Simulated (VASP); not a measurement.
Computed with vdW-DF2, VASP's PBE PAW potentials (set 64) (plane waves; VASP).

A VASP calculation is set up with these files.

### INCAR
```
AGGAC=0.0
IBRION=2
ALGO=Normal   # blocked Davidson
SIGMA=0.1   # width (eV)
ZAB_VDW=-1.8867
PREC=Accurate
LASPH=T   # aspherical one-centre terms
ISIF=3   # ions, shape and volume
LWAVE=F
GGA=ML
EDIFF=1E-6
ISMEAR=1
NELM=100
SYSTEM=GaSb
LCHARG=F
NSW=60   # most ionic steps
LUSE_VDW=T
EDIFFG=-0.01   # ionic stop
LMAXMIX=4   # l cut-off of mixed one-centre charges
LREAL=F
ENCUT=520   # plane-wave cut-off (eV)
```

### KPOINTS
```
kpoints
0
G
9 9 9
0 0 0
```

### POSCAR
```
GaSb
1.0
  0.0000000000   3.2101933494   3.2101933494
  3.2101933494   0.0000000000   3.2101933494
  3.2101933494   3.2101933494   0.0000000000
Ga Sb
1 1
Cart
  6.4203866988   6.4203866988   6.4203866988
  1.6050966747   1.6050966747   1.6050966747
```

POTCAR, in this order: Ga_d Sb (PBE.64 set). Program: vasp_std.

What VASP printed:

**OUTCAR**
```
 ion  position               nearest neighbor table
   1  0.000  0.000  0.000-   2 2.78   2 2.78   2 2.78   2 2.78
   2  0.250  0.250  0.250-   1 2.78   1 2.78   1 2.78   1 2.78
  LATTYP: Found a face centered cubic cell.
 ALAT       =     6.4203866988
 Subroutine PRICEL returns:
 Original cell was already a primitive cell.
 Subroutine GETGRP returns: Found 24 space group operations
The static configuration has the point symmetry T_d .
The dynamic configuration has the point symmetry T_d .
 Subroutine INISYM returns: Found 24 space group operations
 Subroutine IBZKPT returns following result:
 Found     35 irreducible k-points:

 Following reciprocal coordinates:
            Coordinates               Weight
  0.000000  0.000000  0.000000      1.000000
  0.111111  0.000000  0.000000      8.000000
  0.222222  0.000000  0.000000      8.000000
  0.333333  0.000000  0.000000      8.000000
  0.444444  0.000000  0.000000      8.000000
  0.111111  0.111111  0.000000      6.000000
  0.222222  0.111111  0.000000     24.000000
  0.333333  0.111111  0.000000     24.000000
  0.444444  0.111111  0.000000     24.000000
 -0.444444  0.111111  0.000000     24.000000
 -0.333333  0.111111  0.000000     24.000000
 -0.222222  0.111111  0.000000     24.000000
 -0.111111  0.111111  0.000000     12.000000
  0.222222  0.222222  0.000000      6.000000
  0.333333  0.222222  0.000000     24.000000
  0.444444  0.222222  0.000000     24.000000
 -0.444444  0.222222  0.000000     24.000000
 -0.333333  0.222222  0.000000     24.000000
 -0.222222  0.222222  0.000000     12.000000
  0.333333  0.333333  0.000000      6.000000
  0.444444  0.333333  0.000000     24.000000
 -0.444444  0.333333  0.000000     24.000000
 -0.333333  0.333333  0.000000     12.000000
  0.444444  0.444444  0.000000      6.000000
 -0.444444  0.444444  0.000000     12.000000
  0.333333  0.222222  0.111111     24.000000
  0.444444  0.222222  0.111111     48.000000
 -0.444444  0.222222  0.111111     48.000000
  0.444444  0.333333  0.111111     24.000000
 -0.444444  0.333333  0.111111     48.000000
 -0.333333  0.333333  0.111111     48.000000
 -0.222222  0.333333  0.111111     24.000000
 -0.444444  0.444444  0.111111     24.000000
 -0.333333  0.444444  0.111111     24.000000
 -0.333333  0.444444  0.222222     24.000000
   k-points           NKPTS =     35   k-points in BZ     NKDIM =     35   number of bands    NBANDS=     13
   number of dos      NEDOS =    301   number of ions     NIONS =      2
   total plane-waves  NPLWV =  46656
   dimension x,y,z NGX =    36 NGY =   36 NGZ =   36
   dimension x,y,z NGXF=    72 NGYF=   72 NGZF=   72
   ions per type =               1   1
   PREC   = accura    normal or accurate (medium, high low for compatibility)
   ISTART =      0    job   : 0-new  1-cont  2-samecut
   ICHARG =      2    charge: 1-file 2-atom 10-const
   ISPIN  =      1    spin polarized calculation?
   LNONCOLLINEAR =      F non collinear calculations
   LSORBIT =      F    spin-orbit coupling
   INIWAV =      1    electr: 0-lowe 1-rand  2-diag
   ENCUT  =  520.0 eV  38.22 Ry    6.18 a.u.   8.44  8.44  8.44*2*pi/ulx,y,z
   NELM   =    100;   NELMIN=  2; NELMDL= -5     # of ELM steps
   EDIFF  = 0.1E-05   stopping-criterion for ELM
   LREAL  =      F    real-space projection
   NLSPLINE    = F    spline interpolate recip. space projectors
   LMAXMIX     =    4 max onsite mixed and CHGCAR
   VOSKOWN=      0    Vosko Wilk Nusair interpolation
   EDIFFG = -.1E-01   stopping-criterion for IOM
   NSW    =     60    number of steps for IOM
   NBLOCK =      1;   KBLOCK =     60    inner block; outer block
   IBRION =      2    ionic relax: 0-MD 1-quasi-New 2-CG
...
```

OSZICAR:
```
       N       E                     dE             d eps       ncg     rms          rms(c)
DAV:   1     0.845816245287E+02    0.84582E+02   -0.87003E+03   918   0.161E+03
DAV:   2     0.435152274442E+01   -0.80230E+02   -0.78138E+02  1010   0.303E+02
DAV:   3    -0.135717405983E+01   -0.57087E+01   -0.56266E+01  1165   0.733E+01
DAV:   4    -0.146031326681E+01   -0.10314E+00   -0.10309E+00  1042   0.110E+01
DAV:   5    -0.146336468811E+01   -0.30514E-02   -0.30514E-02  1183   0.167E+00    0.269E+00
DAV:   6    -0.140951609006E+01    0.53849E-01   -0.86325E-02  1080   0.388E+00    0.153E+00
DAV:   7    -0.139030000688E+01    0.19216E-01   -0.77859E-02  1030   0.213E+00    0.291E-01
DAV:   8    -0.139004321630E+01    0.25679E-03   -0.57991E-03  1121   0.833E-01    0.645E-02
DAV:   9    -0.139011916632E+01   -0.75950E-04   -0.78863E-04  1052   0.331E-01    0.378E-02
DAV:  10    -0.139013511568E+01   -0.15949E-04   -0.95234E-05   975   0.970E-02    0.837E-03
DAV:  11    -0.139013563545E+01   -0.51977E-06   -0.89183E-06  1120   0.220E-02
   1 F= -.13901356E+01 E0= -.13902553E+01  d E =-.139014E+01
       N       E                     dE             d eps       ncg     rms          rms(c)
DAV:   1    -0.139176624647E+01   -0.16311E-02   -0.22164E-02  1160   0.255E+00    0.224E-01
DAV:   2    -0.139051759802E+01    0.12486E-02   -0.26014E-03  1135   0.955E-01    0.102E-01
DAV:   3    -0.139021508851E+01    0.30251E-03   -0.40063E-04  1170   0.319E-01    0.234E-02
DAV:   4    -0.139018511074E+01    0.29978E-04   -0.33550E-05  1117   0.847E-02    0.812E-03
DAV:   5    -0.139018380774E+01    0.13030E-05   -0.26436E-06   940   0.220E-02    0.228E-03
DAV:   6    -0.139018423445E+01   -0.42671E-06   -0.56998E-07   455   0.136E-02
   2 F= -.13901842E+01 E0= -.13903040E+01  d E =-.485990E-04
```

### OUTCAR
```
------------------------ aborting loop because EDIFF is reached ----------------------------------------
  FORCE on cell =-STRESS in cart. coord.  units (eV):
  Direction    XX          YY          ZZ          XY          YZ          ZX
  --------------------------------------------------------------------------------------
  Total       -0.0061542     -0.0061542     -0.0061542     -0.0000000      0.0000000     -0.0000000
  in kB       -0.1494961     -0.1494961     -0.1494961     -0.0000000      0.0000000     -0.0000000
  external PRESSURE =      -0.1494961 kB  Pullay stress =       0.0000000 kB
  volume of cell :       65.96
      direct lattice vectors                 reciprocal lattice vectors
    -0.000000000  3.206818729  3.206818729    -0.155917762  0.155917762  0.155917762
     3.206818729  0.000000000  3.206818729     0.155917762 -0.155917762  0.155917762
     3.206818729  3.206818729  0.000000000     0.155917762  0.155917762 -0.155917762
  FREE ENERGIE OF THE ION-ELECTRON SYSTEM (eV)
  ---------------------------------------------------
  free  energy   TOTEN  =        -1.3901842344 eV

  energy  without entropy=       -1.3905434013  energy(sigma->0) =       -1.39030396

 reached required accuracy - stopping structural energy minimisation
```
(Selected blocks of OUTCAR.)

**CONTCAR**
```
GaSb
   1.00000000000000
    -0.0000000000000000    3.2068187291340804    3.2068187291340804
     3.2068187291340804    0.0000000000000000    3.2068187291340804
     3.2068187291340804    3.2068187291340804    0.0000000000000000
  Ga              Sb
     1     1
Direct
     0.0000000000000000    0.0000000000000000    0.0000000000000000
     0.2500000000000000    0.2500000000000000    0.2500000000000000
```

The compound is GaSb in the zinc blende structure. This run relaxes it. Symmetry was kept, so distortions that lower it aren't found. The start is the result of an earlier pass.
